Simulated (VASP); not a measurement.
# GeH4W16 in VASP: a series of runs

Runs on GeH4W16. Level: LDA. Tasks: single point.

Program: VASP 6.6.1. These are calculated values, not measurements. Logs are shortened: lines on timing, memory, paths and dates and some standing lists are left out, and cuts for length are marked.

## Step 1: The cell of the first run

The cell holds a slab with vacuum, 21 atoms: a = 6.320 Å, b = 5.473 Å, c = 21.703 Å, α = 90.00°, β = 90.00°, γ = 54.74°.

## Step 2: Single point, LDA

The input, INCAR:

```
SYSTEM = GeH4W16
ALGO = Normal
EDIFF = 1E-6
ENCUT = 410
GGA_COMPAT = .False.
ISIF = 2
ISMEAR = -1
LASPH = .True.
LCHARG = .False.
LREAL = .False.
LWAVE = .False.
NBANDS = 137
NELM = 120
NELMDL = -8
PREC = Accurate
SIGMA = 0.05
```

The input, KPOINTS:

```
k-points
0
Gamma
  2 2 1
  0 0 0
```

The input, POSCAR:

```
GeH4W16
1.0
    6.3200000000      0.0000000000      0.0000000000
    3.1600000000      4.4689150000      0.0000000000
    0.0000000000      0.0000000000     21.7033720000
W Ge H
16 1 4
Direct
   -0.2500047551      0.5000095101      0.0460757895
    0.2499952449      0.5000095101      0.0460757895
   -0.2499983217      0.9999966435      0.0460757895
    0.2500016783      0.9999966435      0.0460757895
   -0.0037434790      0.0075186035      0.1445535744
    0.5065692269     -0.0021257956      0.1427013277
    0.0079047272      0.4871652291      0.1450419778
    0.5034527563      0.5002780317      0.1420516591
   -0.2347451400      0.4914839508      0.2440911025
    0.2486007178      0.5142859061      0.2447684166
   -0.2631225431      1.0039349596      0.2416398705
    0.2497563051      0.9952975163      0.2402668120
   -0.0120455477     -0.0088835881      0.3451583468
    0.4818474031     -0.0052137935      0.3495263317
    0.0130925915      0.4970110195      0.3391546714
    0.4973291362      0.5144872973      0.3432369864
    0.6521921060      0.2158689525      0.4352733760
    0.4576406078      0.7664276452      0.4062041603
    0.4970134504      0.0266060106      0.4288319806
    0.9972033902     -0.0637738690      0.4305828606
    0.6693771326      0.1765305449      0.5049768303
```

Potentials or basis: VASP PAW LDA potentials, release 64 (W_sv, Ge_d, H).

Started as:

```bash
> cat potpaw_LDA.64/W_sv/POTCAR potpaw_LDA.64/Ge_d/POTCAR potpaw_LDA.64/H/POTCAR > POTCAR
> mpirun -np 1 vasp_std > vasp.out
```

OUTCAR:

```text
SYSTEM = GeH4W16
   EDIFF = 1E-6
   ENCUT = 410
   ISIF = 2
   ISMEAR = -1
   LASPH = .True.
   LREAL = .False.
   NELM = 120
   NELMDL = -8
   PREC = Accurate

 ion  position               nearest neighbor table
   1  0.750  0.500  0.046-   8 2.60   7 2.67   4 2.74   3 2.74   3 2.74   4 2.74   6 3.06   5 3.07
                             2 3.16   2 3.16
   2  0.250  0.500  0.046-   8 2.63   7 2.66   3 2.74   4 2.74   4 2.74   3 2.74   6 3.07   5 3.12
                             1 3.16   1 3.16
   3  0.750  1.000  0.046-   6 2.60   5 2.66   2 2.74   1 2.74   1 2.74   2 2.74   8 3.06   7 3.14
                             4 3.16   4 3.16
   4  0.250  1.000  0.046-   6 2.65   5 2.66   1 2.74   2 2.74   2 2.74   1 2.74   8 3.05   7 3.06
                             3 3.16   3 3.16
   5  0.996  0.008  0.145-  12 2.60   4 2.66   3 2.66   7 2.67  11 2.68   8 2.70   8 2.78   7 2.81
                             9 3.06   1 3.07  10 3.10   2 3.12   6 3.13   6 3.20
   6  0.507  0.998  0.143-   3 2.60  11 2.61   4 2.65  12 2.67   7 2.71   8 2.73   8 2.74   7 2.76
                             1 3.06   2 3.07   5 3.13   9 3.16   5 3.20  10 3.20
   7  0.008  0.487  0.145-   9 2.63   2 2.66   5 2.67   1 2.67  10 2.70   6 2.71   6 2.76   5 2.81
                            12 3.02   4 3.06  11 3.12   3 3.14   8 3.15   8 3.17
   8  0.503  0.500  0.142-   1 2.60   2 2.63   5 2.70  10 2.73   6 2.73   6 2.74   9 2.75   5 2.78
                             4 3.05   3 3.06  12 3.07  11 3.10   7 3.15   7 3.17
   9  0.765  0.491  0.244-  15 2.60   7 2.63  12 2.68  16 2.70  11 2.71   8 2.75  11 2.78  12 2.80
                             5 3.06  10 3.13  13 3.14   6 3.16  10 3.19  14 3.21
  10  0.249  0.514  0.245-  15 2.57  12 2.64  16 2.65   7 2.70  11 2.72   8 2.73  11 2.76  12 2.84
                            13 3.05   5 3.10   9 3.13   9 3.19   6 3.20  14 3.25
  11  0.737  0.004  0.242-   6 2.61   5 2.68   9 2.71  10 2.72  13 2.73  10 2.76   9 2.78  14 2.86
                             8 3.10  15 3.10  12 3.11   7 3.12  16 3.17  12 3.21
  12  0.250  0.995  0.240-   5 2.60  10 2.64   6 2.67   9 2.68  14 2.79   9 2.80  13 2.82  10 2.84
                             7 3.02   8 3.07  16 3.10  15 3.11  11 3.11  11 3.21
  13  0.988  0.991  0.345-  20 1.87  17 2.61  15 2.62  11 2.73  16 2.73  16 2.75  12 2.82  15 2.87
                            10 3.05  14 3.13   9 3.14  14 3.19
  14  0.482  0.995  0.350-  19 1.74  18 1.82  16 2.58  15 2.64  17 2.76  12 2.79  11 2.86  15 2.86
                            16 2.91  13 3.13  13 3.19   9 3.21  10 3.25
  15  0.013  0.497  0.339-  10 2.57   9 2.60  13 2.62  14 2.64  14 2.86  13 2.87  11 3.10  12 3.11
                            16 3.12  16 3.21
  16  0.497  0.514  0.343-  18 1.85  17 2.40  14 2.58  10 2.65   9 2.70  13 2.73  13 2.75  14 2.91
                            12 3.10  15 3.12  11 3.17  15 3.21
  17  0.652  0.216  0.435-  21 1.52  19 1.80  20 1.80  16 2.40  13 2.61  14 2.76
  18  0.458  0.766  0.406-  14 1.82  16 1.85
  19  0.497  0.027  0.429-  14 1.74  17 1.80
  20  0.997  0.936  0.431-  17 1.80  13 1.87
  21  0.669  0.177  0.505-  17 1.52

  LATTYP: Found a base centered orthorhombic cell.
 ALAT       =     6.3200000000
 B/A-ratio  =     1.4142136076
 C/A-ratio  =     3.4340778481

  Lattice vectors:

 A1 = (   3.1600000000,  -4.4689150000,   0.0000000000)
 A2 = (   3.1600000000,   4.4689150000,   0.0000000000)
 A3 = (   0.0000000000,   0.0000000000,  21.7033720000)

Analysis of symmetry for initial positions (statically):
=====================================================================
 Subroutine PRICEL returns:
 Original cell was already a primitive cell.

 Routine SETGRP: Setting up the symmetry group for a
 base centered orthorhombic supercell.

 Subroutine GETGRP returns: Found  1 space group operations
 (whereof  1 operations were pure point group operations)
 out of a pool of  8 trial point group operations.

The static configuration has the point symmetry C_1 .

Analysis of symmetry for dynamics (positions and initial velocities):
=====================================================================
 Subroutine PRICEL returns:
 Original cell was already a primitive cell.

 Routine SETGRP: Setting up the symmetry group for a
 base centered orthorhombic supercell.

 Subroutine GETGRP returns: Found  1 space group operations
 (whereof  1 operations were pure point group operations)
 out of a pool of  8 trial point group operations.

The dynamic configuration has the point symmetry C_1 .

 Subroutine INISYM returns: Found  1 space group operations
 (whereof  1 operations are pure point group operations),
 and found     1 'primitive' translations

----------------------------------------------------------------------------------------

                                     Primitive cell

  volume of cell :     612.9801

  direct lattice vectors                    reciprocal lattice vectors
     6.320000000  0.000000000  0.000000000     0.158227848 -0.111883981  0.000000000
     3.160000000  4.468915000  0.000000000     0.000000000  0.223767962  0.000000000
     0.000000000  0.000000000 21.703372000     0.000000000  0.000000000  0.046075790

  length of vectors
     6.320000000  5.473280669 21.703372000     0.193788743  0.223767962  0.046075790

  position of ions in fractional coordinates (direct lattice)
     0.749995245  0.500009510  0.046075790
     0.249995245  0.500009510  0.046075790
     0.750001678  0.999996643  0.046075790
     0.250001678  0.999996643  0.046075790
     0.996256521  0.007518604  0.144553574
     0.506569227  0.997874204  0.142701328
[... 13 lines left out ...]
     0.997203390  0.936226131  0.430582861
     0.669377133  0.176530545  0.504976830

  ion indices of the primitive-cell ions
   primitive index   ion index
                 1           1
                 2           2
                 3           3
                 4           4
                 5           5
                 6           6
[... 13 lines left out ...]
                20          20
                21          21

----------------------------------------------------------------------------------------

 KPOINTS: k-points

Automatic generation of k-mesh.
 Grid dimensions read from file:
 generate k-points for:    2    2    1

 Generating k-lattice:

  Cartesian coordinates                     Fractional coordinates (reciprocal lattice)
     0.079113924 -0.055941990  0.000000000     0.500000000  0.000000000  0.000000000
     0.000000000  0.111883981  0.000000000     0.000000000  0.500000000  0.000000000
     0.000000000  0.000000000  0.046075790     0.000000000  0.000000000  1.000000000

  Length of vectors
     0.096894372  0.111883981  0.046075790

  Shift w.r.t. Gamma in fractional coordinates (k-lattice)
     0.000000000  0.000000000  0.000000000

 Subroutine IBZKPT returns following result:
 ===========================================

 Found      4 irreducible k-points:

 Following reciprocal coordinates:
            Coordinates               Weight
  0.000000  0.000000  0.000000      1.000000
  0.500000  0.000000  0.000000      1.000000
  0.500000  0.500000  0.000000      1.000000
  0.000000  0.500000  0.000000      1.000000
   k-points           NKPTS =      4   k-points in BZ     NKDIM =      4   number of bands    NBANDS=    137
   number of dos      NEDOS =    301   number of ions     NIONS =     21
   total plane-waves  NPLWV = 217728
   dimension x,y,z NGX =    42 NGY =   36 NGZ =  144
   dimension x,y,z NGXF=    84 NGYF=   72 NGZF=  288
   ions per type =              16   1   4
   NGX,Y,Z   is equivalent  to a cutoff of  11.05, 10.93, 11.03 a.u.
   NGXF,Y,Z  is equivalent  to a cutoff of  22.10, 21.87, 22.06 a.u.
 SYSTEM =  GeH4W16
   PREC   = accura    normal or accurate (medium, high low for compatibility)
   ISTART =      0    job   : 0-new  1-cont  2-samecut
   ICHARG =      2    charge: 1-file 2-atom 10-const
   ISPIN  =      1    spin polarized calculation?
   LNONCOLLINEAR =      F non collinear calculations
   LSORBIT =      F    spin-orbit coupling
   LASPH  =      T    aspherical Exc in radial PAW
   ENCUT  =  410.0 eV  30.13 Ry    5.49 a.u.  10.43  9.04 35.83*2*pi/ulx,y,z
   NELM   =    120;   NELMIN=  2; NELMDL= -8     # of ELM steps
   EDIFF  = 0.1E-05   stopping-criterion for ELM
   LREAL  =      F    real-space projection
   EDIFFG = 0.1E-04   stopping-criterion for IOM
   NSW    =      0    number of steps for IOM
   IBRION =     -1    ionic relax: 0-MD 1-quasi-New 2-CG
   NFREE  =      0    steps in history (QN), initial steepest desc. (CG)
   ISIF   =      2    stress and relaxation
   ISYM   =      2    0-nonsym 1-usesym 2-fastsym
   POTIM  = 0.5000    time-step for ionic-motion
   TEBEG  =    0.0;   TEEND  =   0.0 temperature during run
   PSTRESS=    0.0 pullay stress
   NELECT =     242.0000    total number of electrons
   NUPDOWN=      -1.0000    fix difference up-down
   EMIN   =  10.00;   EMAX   =-10.00  energy-range for DOS
   EFERMI =   0.00;   METHOD = LEGACY
   ISMEAR =    -1;   SIGMA  =   0.05  broadening in eV -4-tet -1-fermi 0-gaus
   EFERMI_NEDOS =   21; number of points for ismear=-14 and -15
   IALGO  =     38    algorithm
   IMIX   =      4    mixing-type and parameters
     AMIX     =   0.40;   BMIX     =  1.00
     AMIX_MAG =   1.60;   BMIX_MAG =  1.00
  volume/ion in A,a.u.               =      29.19       196.98
  Fermi-wavevector in a.u.,A,eV,Ry     =   1.200967  2.269499 19.623986  1.442322
  Thomas-Fermi vector in A             =   2.336789
   LORBIT       =      0    0 simple, 1 ext, 2 COOP (PROOUT), +10 PAW based schemes
   GGA     = CA    functional components
   LHFCALC =     F    Hartree Fock is set to
   AEXX    =    0.0000 exact exchange contribution
   IVDW    =     0    specifies the selected vdW correction
   LEPSILON=     F    determine dielectric tensor
   LRPA    =     F    only Hartree local field effects (RPA)
 non-spin polarized calculation
  energy-cutoff  :      410.00
  volume of cell :      612.98
 maximum number of plane-waves:     11600
 NGX is ok and might be reduce to    42
   NGX = 21   NGY = 19   NGZ = 71

 number of electron     242.0000014 magnetization

 Free energy of the ion-electron system (eV)
  ---------------------------------------------------
  ext. energy  EPLUGINS =         0.00000000
  ---------------------------------------------------
  free energy    TOTEN  =      -233.92245157 eV

  energy without entropy =     -233.87581222  energy(sigma->0) =     -233.89913190

 E-fermi :   2.5599     XC(G=0):  -7.1652

 val. band max:        2.4589627410   @ k =   0.0000   0.5000   0.0000
 cond. band min:       2.6311685539   @ k =   0.0000   0.0000   0.0000
 fundamental gap:      0.1722058129
 Fermi energy:         2.5598965860

 k-point     1 :       0.0000    0.0000    0.0000
  band No.  band energies     occupation
      1     -71.1750      2.00000
      2     -71.0790      2.00000
      3     -71.0670      2.00000
      4     -71.0258      2.00000
      5     -70.9981      2.00000
      6     -70.9627      2.00000
[... 125 lines left out ...]
    132       4.5173      0.00000
    133       4.6051      0.00000

 k-point     2 :       0.5000    0.0000    0.0000
  band No.  band energies     occupation
      1     -71.1394      2.00000
      2     -71.1107      2.00000
      3     -71.0639      2.00000
      4     -71.0356      2.00000
      5     -70.9777      2.00000
      6     -70.9449      2.00000
[... 125 lines left out ...]
    132       4.0517      0.00000
    133       4.0969      0.00000

 k-point     3 :       0.5000    0.5000    0.0000
  band No.  band energies     occupation
      1     -71.1395      2.00000
      2     -71.1105      2.00000
      3     -71.0635      2.00000
      4     -71.0360      2.00000
      5     -70.9799      2.00000
      6     -70.9416      2.00000
[... 125 lines left out ...]
    132       4.0564      0.00000
    133       4.0750      0.00000

 k-point     4 :       0.0000    0.5000    0.0000
  band No.  band energies     occupation
      1     -71.1219      2.00000
      2     -71.1016      2.00000
      3     -71.0687      2.00000
      4     -71.0551      2.00000
      5     -70.9689      2.00000
      6     -70.9251      2.00000
[... 125 lines left out ...]
    132       3.3930      0.00000
    133       3.5872      0.00000
 [bands above 133 left out]

------------------------ aborting loop because EDIFF is reached ----------------------------------------

  FORCE on cell =-STRESS in cart. coord.  units (eV):
  Direction    XX          YY          ZZ          XY          YZ          ZX
  --------------------------------------------------------------------------------------
  -------------------------------------------------------------------------------------
  Total      -18.2657770      4.6164984      2.7341577      1.2622431     -1.0258757      0.9321742
  in kB      -47.7421910     12.0663770      7.1464071      3.2991890     -2.6813836      2.4364713
  external PRESSURE =      -9.5098023 kB  Pullay stress =       0.0000000 kB

 VOLUME and BASIS-vectors are now :
 -----------------------------------------------------------------------------
  energy-cutoff  :      410.00
  volume of cell :      612.98
      direct lattice vectors                 reciprocal lattice vectors
     6.320000000  0.000000000  0.000000000     0.158227848 -0.111883981  0.000000000
     3.160000000  4.468915000  0.000000000     0.000000000  0.223767962  0.000000000
     0.000000000  0.000000000 21.703372000     0.000000000  0.000000000  0.046075790

 POSITION                                       TOTAL-FORCE (eV/Angst)
 -----------------------------------------------------------------------------------
      6.32000      2.23450      1.00000         0.164341      0.017936      0.153805
      3.16000      2.23450      1.00000         0.295718     -0.056911      0.391193
      7.90000      4.46890      1.00000        -0.059827     -0.031812      0.028354
      4.74000      4.46890      1.00000        -0.184129     -0.146452      0.043620
      6.32010      0.03360      3.13730        -0.235480     -0.970249     -0.976647
      6.35480      4.45942      3.09710        -0.653017     -0.020478     -0.097045
[... 13 lines left out ...]
      9.26080      4.18392      9.34510         0.027043      0.046124     -0.410481
      4.78830      0.78890     10.95970        -0.076886      0.043781      0.249375
 -----------------------------------------------------------------------------------
    total drift:                                0.002139     -0.000526     -0.001346

  FREE ENERGIE OF THE ION-ELECTRON SYSTEM (eV)
  ---------------------------------------------------
  free  energy   TOTEN  =      -233.9224515729 eV

  energy  without entropy=     -233.8758122246  energy(sigma->0) =     -233.89913190
```

Wall time 16 min (1 thread of Oxide Virtual Turin-like, shared host); peak memory 0.45 GiB.

Results:

| Property | Result |
| --- | --- |
| Free energy | -233.9225 eV |
| Largest force | 2.273 eV/Å |
| Band gap on the k mesh | zero (bands 121 and 122 overlap by 1.53 eV) |

Forces on the atoms (eV/Å):
```
W    0.164  0.018  0.154
W    0.296 -0.057  0.391
W   -0.060 -0.032  0.028
W   -0.184 -0.146  0.044
W   -0.235 -0.970 -0.977
W   -0.653 -0.020 -0.097
W    0.570  1.186 -1.131
W   -0.218  0.322 -0.201
W   -0.794  0.929  0.497
W   -0.307 -1.364 -0.601
W    0.574  0.208  1.124
W    0.166 -0.197  1.442
W   -0.049  0.662 -0.270
W    1.054  1.158 -1.648
W   -0.159 -0.363  0.314
W    0.258 -0.611 -0.210
Ge  -0.168 -0.629  0.373
H   -0.048 -0.095  0.087
H   -0.156 -0.088  0.840
H    0.027  0.046 -0.410
H   -0.077  0.044  0.249
```

Caveat: the k points lie up to 0.61 Å⁻¹ apart, too coarse for converged energies and pressures of a metal; there is no dipole correction, which matters where the two faces differ; spin-orbit coupling is left out, which moves the levels of the heavy elements.

## Step 3: Single point, LDA

The input, INCAR:

```
SYSTEM = GeH4W16
PREC     = Accurate       ! precision mode
ENCUT    = 410            ! plane-wave cutoff, eV
EDIFF    = 1E-6           ! SCF threshold, eV
ISMEAR   = -1             ! smearing method
SIGMA    = 0.05           ! smearing width, eV
LREAL    = .FALSE.        ! projectors in reciprocal space
LASPH    = .TRUE.         ! aspherical terms in the spheres
NELM     = 120            ! most SCF steps
ALGO     = Normal         ! electronic algorithm
ISIF     = 2              ! what is computed and relaxed
LWAVE    = .FALSE.        ! write WAVECAR
LCHARG   = .FALSE.        ! write CHGCAR
NBANDS   = 137            ! bands
GGA_COMPAT= .FALSE.      
NELMDL   = -8
```

The input, KPOINTS:

```
Automatic mesh
0
G
  2 2 1
  0 0 0
```

The input, POSCAR:

```
GeH4W16
1.0
    6.3200000000      0.0000000000      0.0000000000
    3.1600000000      4.4689150000      0.0000000000
    0.0000000000      0.0000000000     21.7033720000
W Ge H
16 1 4
Direct
   -0.2500047551      0.5000095101      0.0460757895
    0.2499952449      0.5000095101      0.0460757895
   -0.2499983217      0.9999966435      0.0460757895
    0.2500016783      0.9999966435      0.0460757895
   -0.0022172224      0.0044977360      0.1449406111
    0.5129906757     -0.0066459085      0.1426598595
    0.0161459092      0.4782145107      0.1458068359
    0.5066741069      0.4981074825      0.1421023424
   -0.2253309029      0.4789529450      0.2445933286
    0.2513058918      0.5159641658      0.2456484642
   -0.2617679753      0.9960359506      0.2417043766
    0.2564485245      0.9897928244      0.2392254992
   -0.0078106544     -0.0206761596      0.3463286719
    0.4807771091     -0.0138959904      0.3505492142
    0.0155702477      0.4894924159      0.3394864171
    0.4957177905      0.5136593558      0.3437069595
    0.6536099555      0.2208813549      0.4362317524
    0.5046070796      0.7236655877      0.4086968606
    0.4899777407      0.0267850250      0.4284034757
    1.0003301524     -0.0921476466      0.4340201145
    0.6656708367      0.2238798456      0.5076999095
```

Potentials or basis: VASP PAW LDA potentials, release 64 (W_sv, Ge_d, H).

Started as:

```bash
> cat potpaw_LDA.64/W_sv/POTCAR potpaw_LDA.64/Ge_d/POTCAR potpaw_LDA.64/H/POTCAR > POTCAR
> mpirun -np 1 vasp_std > vasp.out
```

Run time: 17 min. Hardware: 1 thread of Oxide Virtual Turin-like, shared host; peak memory 0.45 GiB.

It converged, with:

```yaml
Free_energy: -233.4063 eV
Largest_force: 2.754 eV/Å
Band_gap_on_the_k_mesh: zero (bands 121 and 122 overlap by 1.46 eV)
```

Forces on the atoms (eV/Å):
```
W    0.272 -0.086  0.239
W    0.327 -0.080  0.495
W    0.057 -0.166 -0.006
W   -0.218 -0.125  0.085
W   -0.185 -1.081 -1.190
W   -0.965  0.018 -0.078
W    0.496  1.598 -1.463
W   -0.224  0.246 -0.207
W   -1.036  1.326  0.457
W   -0.599 -1.901 -0.893
W    0.927  0.314  1.355
W    0.000 -0.187  1.938
W   -0.095  0.929  0.119
W    1.482  1.330 -1.903
W   -0.120 -0.478  0.359
W    0.191 -1.192 -0.265
Ge  -0.184 -0.919  0.618
H    0.064  0.166 -0.010
H    0.048  0.073  1.355
H   -0.005  0.281 -0.789
H   -0.229 -0.065 -0.217
```

Levels at points of the mesh, in eV from the Fermi level:
| k point | band 119 | band 120 | band 121 | band 122 | band 123 | band 124 | band 125 | band 126 |
| --- | --- | --- | --- | --- | --- | --- | --- | --- |
| (0.00, 0.00, 0.00) | 0.56 | 0.68 | 0.87 | 0.91 | 0.99 | 1.23 | 1.50 | 1.59 |
| (0.50, 0.00, 0.00) | -0.88 | -0.74 | -0.51 | -0.07 | 0.10 | 0.43 | 0.63 | 0.71 |
| (0.50, 0.50, 0.00) | -0.91 | -0.79 | -0.52 | -0.18 | 0.27 | 0.51 | 0.60 | 0.71 |
| (0.00, 0.50, 0.00) | -0.84 | -0.75 | -0.64 | -0.59 | -0.36 | -0.15 | -0.09 | 0.31 |

Caveat: the k points lie up to 0.61 Å⁻¹ apart, too coarse for converged energies and pressures of a metal; there is no dipole correction, which matters where the two faces differ; spin-orbit coupling is left out, which moves the levels of the heavy elements.

The gap in the log of VASP goes by the Fermi energy; the results here count the filled bands.